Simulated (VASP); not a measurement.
# Ta3Ru (Fm-3m) in VASP: a series of runs

The runs below take Ta3Ru through single point, relaxation of cell and atoms, with PBEsol.

Everything below comes from runs of VASP 6.6.1. Logs are shortened: lines on timing, memory, paths and dates and some standing lists are left out, and cuts for length are marked.

## (1) The cell of the first run

It takes space group Fm-3m (No. 225, cubic). The conventional cell has a = 6.390 Å, b = 6.390 Å, c = 6.390 Å, α = 90.00°, β = 90.00°, γ = 90.00°. Within 3.6 Å of Ru (site symmetry m-3m) lie 14 Ta at 2.77 to 3.20 Å. Within 3.6 Å of Ta (site symmetry m-3m) lie 8 Ta at 2.77 Å and 6 Ru at 3.20 Å. Ta (site symmetry -43m) has 4 Ru at 2.77 Å and 10 Ta at 2.77 to 3.20 Å within 3.6 Å.

## (2) Single point, PBEsol

INCAR

```
PREC = Accurate
ENCUT = 500
EDIFF = 1E-6
ISMEAR = -1
SIGMA = 0.05
LREAL = F
LASPH = T
NELM = 120
ALGO = Normal
ISIF = 2
LWAVE = F
LCHARG = F
GGA = PS
NBANDS = 32
GGA_COMPAT = F
```

KPOINTS

```
Automatic mesh
0
Gamma
  6 6 6
```

POSCAR

```
Ta3Ru
1.0
    0.0000000000      3.1950567010      3.1950567010
    3.1950567010      0.0000000000      3.1950567010
    3.1950567010      3.1950567010      0.0000000000
Ru Ta
1 3
Direct
    0.0000000000      0.0000000000      0.0000000000
    0.5000000000      0.5000000000      0.5000000000
    0.2500000000      0.2500000000      0.2500000000
    0.7500000000      0.7500000000      0.7500000000
```

Potentials or basis: VASP PAW PBE potentials, release 64 (Ru_pv, Ta_pv).

On the command line:

```
$ cat potpaw_PBE.64/Ru_pv/POTCAR potpaw_PBE.64/Ta_pv/POTCAR > POTCAR
$ mpirun -np 1 vasp_std > vasp.out
```

OUTCAR:

```text
PREC = Accurate
   ENCUT = 500
   EDIFF = 1E-6
   ISMEAR = -1
   LREAL = F
   LASPH = T
   NELM = 120
   ISIF = 2
   GGA = PS

 ion  position               nearest neighbor table
   1  0.000  0.000  0.000-   4 2.77   4 2.77   4 2.77   3 2.77   3 2.77   3 2.77   4 2.77   3 2.77
                             2 3.20   2 3.20   2 3.20   2 3.20   2 3.20   2 3.20
   2  0.500  0.500  0.500-   3 2.77   3 2.77   3 2.77   4 2.77   4 2.77   4 2.77   4 2.77   3 2.77
                             1 3.20   1 3.20   1 3.20   1 3.20   1 3.20   1 3.20
   3  0.250  0.250  0.250-   1 2.77   1 2.77   1 2.77   2 2.77   2 2.77   2 2.77   2 2.77   1 2.77
                             4 3.20   4 3.20   4 3.20   4 3.20   4 3.20   4 3.20
   4  0.750  0.750  0.750-   2 2.77   2 2.77   2 2.77   1 2.77   1 2.77   1 2.77   2 2.77   1 2.77
                             3 3.20   3 3.20   3 3.20   3 3.20   3 3.20   3 3.20

  LATTYP: Found a face centered cubic cell.
 ALAT       =     6.3901134020

  Lattice vectors:

 A1 = (   0.0000000000,   3.1950567010,   3.1950567010)
 A2 = (   3.1950567010,   0.0000000000,   3.1950567010)
 A3 = (   3.1950567010,   3.1950567010,   0.0000000000)

Analysis of symmetry for initial positions (statically):
=====================================================================
 Subroutine PRICEL returns:
 Original cell was already a primitive cell.

 Routine SETGRP: Setting up the symmetry group for a
 face centered cubic supercell.

 Subroutine GETGRP returns: Found 48 space group operations
 (whereof 48 operations were pure point group operations)
 out of a pool of 48 trial point group operations.

The static configuration has the point symmetry O_h .

Analysis of symmetry for dynamics (positions and initial velocities):
=====================================================================
 Subroutine PRICEL returns:
 Original cell was already a primitive cell.

 Routine SETGRP: Setting up the symmetry group for a
 face centered cubic supercell.

 Subroutine GETGRP returns: Found 48 space group operations
 (whereof 48 operations were pure point group operations)
 out of a pool of 48 trial point group operations.

The dynamic configuration has the point symmetry O_h .

 Subroutine INISYM returns: Found 48 space group operations
 (whereof 48 operations are pure point group operations),
 and found     1 'primitive' translations

----------------------------------------------------------------------------------------

[... 86 lines left out ...]
   NELM   =    120;   NELMIN=  2; NELMDL= -5     # of ELM steps
   EDIFF  = 0.1E-05   stopping-criterion for ELM
   LREAL  =      F    real-space projection
   EDIFFG = 0.1E-04   stopping-criterion for IOM
   NSW    =      0    number of steps for IOM
   IBRION =     -1    ionic relax: 0-MD 1-quasi-New 2-CG
   NFREE  =      0    steps in history (QN), initial steepest desc. (CG)
   ISIF   =      2    stress and relaxation
   ISYM   =      2    0-nonsym 1-usesym 2-fastsym
   POTIM  = 0.5000    time-step for ionic-motion
   TEBEG  =    0.0;   TEEND  =   0.0 temperature during run
   PSTRESS=    0.0 pullay stress
   NELECT =      47.0000    total number of electrons
   NUPDOWN=      -1.0000    fix difference up-down
   EMIN   =  10.00;   EMAX   =-10.00  energy-range for DOS
   EFERMI =   0.00;   METHOD = LEGACY
   ISMEAR =    -1;   SIGMA  =   0.05  broadening in eV -4-tet -1-fermi 0-gaus
   EFERMI_NEDOS =   21; number of points for ismear=-14 and -15
   IALGO  =     38    algorithm
   IMIX   =      4    mixing-type and parameters
     AMIX     =   0.40;   BMIX     =  1.00
     AMIX_MAG =   1.60;   BMIX_MAG =  1.00
  volume/ion in A,a.u.               =      16.31       110.05
  Fermi-wavevector in a.u.,A,eV,Ry     =   1.467638  2.773433 29.306414  2.153961
  Thomas-Fermi vector in A             =   2.583232
   LORBIT       =      0    0 simple, 1 ext, 2 COOP (PROOUT), +10 PAW based schemes
   GGA     = PS    functional components
   LHFCALC =     F    Hartree Fock is set to
   AEXX    =    0.0000 exact exchange contribution
   IVDW    =     0    specifies the selected vdW correction
   LEPSILON=     F    determine dielectric tensor
   LRPA    =     F    only Hartree local field effects (RPA)
 non-spin polarized calculation
  energy-cutoff  :      500.00
  volume of cell :       65.23
 maximum number of plane-waves:      1676
 NGX is ok and might be reduce to    36
   NGX = 17   NGY = 17   NGZ = 17

 number of electron      46.9999999 magnetization

 Free energy of the ion-electron system (eV)
  ---------------------------------------------------
  ext. energy  EPLUGINS =         0.00000000
  ---------------------------------------------------
  free energy    TOTEN  =       -48.69064838 eV

  energy without entropy =      -48.67380172  energy(sigma->0) =      -48.68222505

 E-fermi :   7.3640     XC(G=0): -13.2385

 val. band max:        7.3412302488   @ k =   0.5000   0.3333   0.1667
 cond. band min:       7.4608967683   @ k =  -0.3333   0.5000   0.1667
 fundamental gap:      0.1196665195
 Fermi energy:         7.3639709521

 k-point     1 :       0.0000    0.0000    0.0000
  band No.  band energies     occupation
      1     -35.3928      2.00000
      2     -35.3928      2.00000
      3     -35.3928      2.00000
      4     -26.7572      2.00000
      5     -26.7572      2.00000
      6     -26.7572      2.00000
[... 549 lines left out ...]
     31      11.3451      0.00000
     32      11.9348      0.00000

------------------------ aborting loop because EDIFF is reached ----------------------------------------

  FORCE on cell =-STRESS in cart. coord.  units (eV):
  Direction    XX          YY          ZZ          XY          YZ          ZX
  --------------------------------------------------------------------------------------
  -------------------------------------------------------------------------------------
  Total        0.0992581      0.0992581      0.0992581     -0.0000000      0.0000000      0.0000000
  in kB        2.4378705      2.4378705      2.4378705     -0.0000000      0.0000000      0.0000000
  external PRESSURE =       2.4378705 kB  Pullay stress =       0.0000000 kB

 VOLUME and BASIS-vectors are now :
 -----------------------------------------------------------------------------
  energy-cutoff  :      500.00
  volume of cell :       65.23
      direct lattice vectors                 reciprocal lattice vectors
     0.000000000  3.195056701  3.195056701    -0.156491745  0.156491745  0.156491745
     3.195056701  0.000000000  3.195056701     0.156491745 -0.156491745  0.156491745
     3.195056701  3.195056701  0.000000000     0.156491745  0.156491745 -0.156491745

 POSITION                                       TOTAL-FORCE (eV/Angst)
 -----------------------------------------------------------------------------------
      0.00000      0.00000      0.00000        -0.000000     -0.000000     -0.000000
      3.19506      3.19506      3.19506        -0.000000     -0.000000     -0.000000
      1.59753      1.59753      1.59753         0.000000     -0.000000      0.000000
      4.79259      4.79259      4.79259         0.000000      0.000000     -0.000000
 -----------------------------------------------------------------------------------
    total drift:                                0.000000      0.000000      0.000000

  FREE ENERGIE OF THE ION-ELECTRON SYSTEM (eV)
  ---------------------------------------------------
  free  energy   TOTEN  =       -48.6906483846 eV

  energy  without entropy=      -48.6738017162  energy(sigma->0) =      -48.68222505
```

OSZICAR:

```text
N       E                     dE             d eps       ncg     rms          rms(c)
DAV:   1     0.465443337618E+03    0.46544E+03   -0.25293E+04  1024   0.148E+03
DAV:   2    -0.341065388925E+02   -0.49955E+03   -0.48294E+03  1144   0.464E+02
DAV:   3    -0.510055587663E+02   -0.16899E+02   -0.16415E+02  1320   0.822E+01
DAV:   4    -0.512679670970E+02   -0.26241E+00   -0.26192E+00  1144   0.974E+00
DAV:   5    -0.512749893489E+02   -0.70223E-02   -0.70178E-02  1336   0.138E+00    0.301E+01
DAV:   6    -0.502729443430E+02    0.10020E+01   -0.94589E+00  1120   0.241E+01    0.145E+01
DAV:   7    -0.493340492524E+02    0.93890E+00   -0.69405E+00  1200   0.192E+01    0.114E+01
DAV:   8    -0.486969857223E+02    0.63706E+00   -0.16666E+00  1080   0.949E+00    0.166E+00
DAV:   9    -0.486930923268E+02    0.38934E-02   -0.58001E-02  1304   0.186E+00    0.948E-01
DAV:  10    -0.486906399503E+02    0.24524E-02   -0.56485E-03  1248   0.689E-01    0.196E-01
DAV:  11    -0.486906591724E+02   -0.19222E-04   -0.29738E-04  1288   0.134E-01    0.382E-02
DAV:  12    -0.486906496905E+02    0.94818E-05   -0.39187E-05  1248   0.486E-02    0.149E-02
DAV:  13    -0.486906482911E+02    0.13994E-05   -0.41784E-06  1168   0.189E-02    0.163E-03
DAV:  14    -0.486906483846E+02   -0.93489E-07   -0.18855E-07   704   0.299E-03
   1 F= -.48690648E+02 E0= -.48682225E+02  d E =-.168467E-01
```

stdout:

```text
POSCAR found type information on POSCAR RuTa
 POSCAR found :  2 types and       4 ions
 scaLAPACK will be used
 -----------------------------------------------------------------------------
|                                                                             |
|                                                                             |
|     You enforced a specific xc type in the INCAR file but a different       |
|     I HOPE YOU KNOW WHAT YOU ARE DOING!                                     |
|                                                                             |
 -----------------------------------------------------------------------------

 LDA part: xc-table for (Slater+PW92), standard interpolation
 POSCAR, INCAR and KPOINTS ok, starting setup
 FFT: planning ... GRIDC
 FFT: planning ... GRID_SOFT
 FFT: planning ... GRID
 WAVECAR not read
 entering main loop
```

It took 43 s on 1 thread of Intel Xeon Platinum 8259CL at 2.50GHz (Skylake/Cascade Lake), shared host; peak memory 0.21 GiB.

Results:

- Free energy: -48.6906 eV
- Pressure: 0.2 GPa
- Band gap on the k mesh: zero (an odd number of electrons rules out a gap without spin polarisation)

Caveat: the PAW data sets were made with another functional, which shifts forces and pressure a little; spin-orbit coupling is left out, which moves the levels of the heavy elements.

## (3) Relaxation of cell and atoms, PBEsol

This run uses another cell than the first one, of 16.69 Å³/atom.

INCAR

```
  ALGO = Normal
  EDIFF = 1E-7
  EDIFFG = -0.01
  ENCUT = 500
  GGA = PS
  GGA_COMPAT = False
  IBRION = 2
  ISIF = 3
  ISMEAR = -1
  LASPH = True
  LCHARG = False
  LREAL = False
  LWAVE = False
  NELM = 120
  NELMIN = 4
  NSW = 80
  PREC = Accurate
  SIGMA = 0.05
```

KPOINTS

```
k-points
0
Gamma
  6 6 6
```

POSCAR

```
Ta3Ru
1.0
    0.0000000000      3.2200000000      3.2200000000
    3.2200000000      0.0000000000      3.2200000000
    3.2200000000      3.2200000000      0.0000000000
Ru Ta
1 3
Direct
    0.0000000000      0.0000000000      0.0000000000
    0.5000000000      0.5000000000      0.5000000000
    0.2500000000      0.2500000000      0.2500000000
    0.7500000000      0.7500000000      0.7500000000
```

Potentials or basis: VASP PAW PBE potentials, release 64 (Ru_pv, Ta_pv).

On the command line:

```
$ cat potpaw_PBE.64/Ru_pv/POTCAR potpaw_PBE.64/Ta_pv/POTCAR > POTCAR
$ mpirun -np 1 vasp_std > vasp.out
```

Run time: 2 min. Hardware: 1 thread of Intel Xeon Platinum 8259CL at 2.50GHz (Skylake/Cascade Lake), shared host; peak memory 0.22 GiB.

The run converged. Its results:

```
Free energy                           : -48.6914 eV
Relaxed volume                        : 16.32 Å³/atom
Relaxed cell                          : a = 4.520 Å, b = 4.520 Å, c = 4.520 Å, α = 60.00°, β = 60.00°, γ = 60.00°
Space group after relaxing (to 0.1 Å) : Fm-3m (No. 225)
Energy gained by relaxing             : 6.1 meV/atom
Ionic steps                           : 4
Pressure after relaxing               : 0.0 GPa
Band gap on the k mesh                : zero (an odd number of electrons rules out a gap without spin polarisation)
```

The path:
| step | energy change (eV) | largest force (eV/Å) | pressure (GPa) | volume (Å³) |
| --- | --- | --- | --- | --- |
| 1 | 0.0000 | 0.0000 | -5.20 | 66.77 |
| 2 | 0.1454 | 0.0000 | 15.78 | 61.67 |
| 3 | -0.0244 | 0.0000 | -0.12 | 65.33 |
| 4 | -0.0245 | 0.0000 | -0.01 | 65.30 |

Final structure:
```
CELL_PARAMETERS angstrom
0.00000 3.19614 3.19614
3.19614 0.00000 3.19614
3.19614 3.19614 0.00000
ATOMIC_POSITIONS crystal
Ru 0.00000 0.00000 0.00000
Ta 0.50000 0.50000 0.50000
Ta 0.25000 0.25000 0.25000
Ta 0.75000 0.75000 0.75000
```

Levels at points of the mesh, in eV from the Fermi level:
```
           k point  band 21  band 22  band 23  band 24  band 25  band 26  band 27  band 28
(0.00, 0.00, 0.00)    -1.87    -0.17    -0.17    -0.17     1.00     1.00     4.65     4.65
(0.50, 0.00, 0.00)    -2.33    -1.94    -1.51    -1.51     1.72     1.72     2.71     2.71
(0.50, 0.50, 0.00)    -0.23    -0.23     0.40     0.80     0.80     0.88     1.61     1.61
```

Caveat: the PAW data sets were made with another functional, which shifts forces and pressure a little; spin-orbit coupling is left out, which moves the levels of the heavy elements.

The gap in the log of VASP goes by the Fermi energy; the results here count the filled bands.